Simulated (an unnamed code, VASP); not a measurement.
SiTe2: VASP beside the unnamed code

```
Si Te
1.0
     3.51714    0.00000    0.00000
    -1.75857    3.04593    0.00000
     0.00000    0.00000   32.00000
Si Te
1 2
Direct
  0.00000 0.00000 0.50000
  0.33333 0.66667 0.55975
  0.33333 0.66667 0.44025
```

Alike in both runs: task single point; functional r2SCAN; k mesh 15 × 15 × 1; occupations gaussian, width 0.1 eV; no spin polarisation.

```csv
,VASP,unnamed code
version,VASP 6.6.1,unnamed code
potentials or method,"VASP PAW PBE potentials, release 64 (Si, Te)","scalar-relativistic, plane waves, PAW"
plane-wave cutoff (eV),520,500
valence electrons in the cell,16,36
```

The unnamed code gave:

- gap on the k mesh at the Fermi level (eV): none
- rms of the force components (eV/Å): 0.073

Q: What did VASP give for the same quantities?

A: gap on the k mesh at the Fermi level (eV): none; rms of the force components (eV/Å): 0.070.

Atom by atom the forces differ by 0.003 eV/Å (rms over components). A gap of «none» marks a metal or a gap that the smearing closes. The two sets of potentials don't hold the same shells in valence.

Caveats: the PAW data sets were made with another functional, which shifts forces and pressure a little (VASP). The runs have no spin-orbit coupling, so splittings on Te are missing.
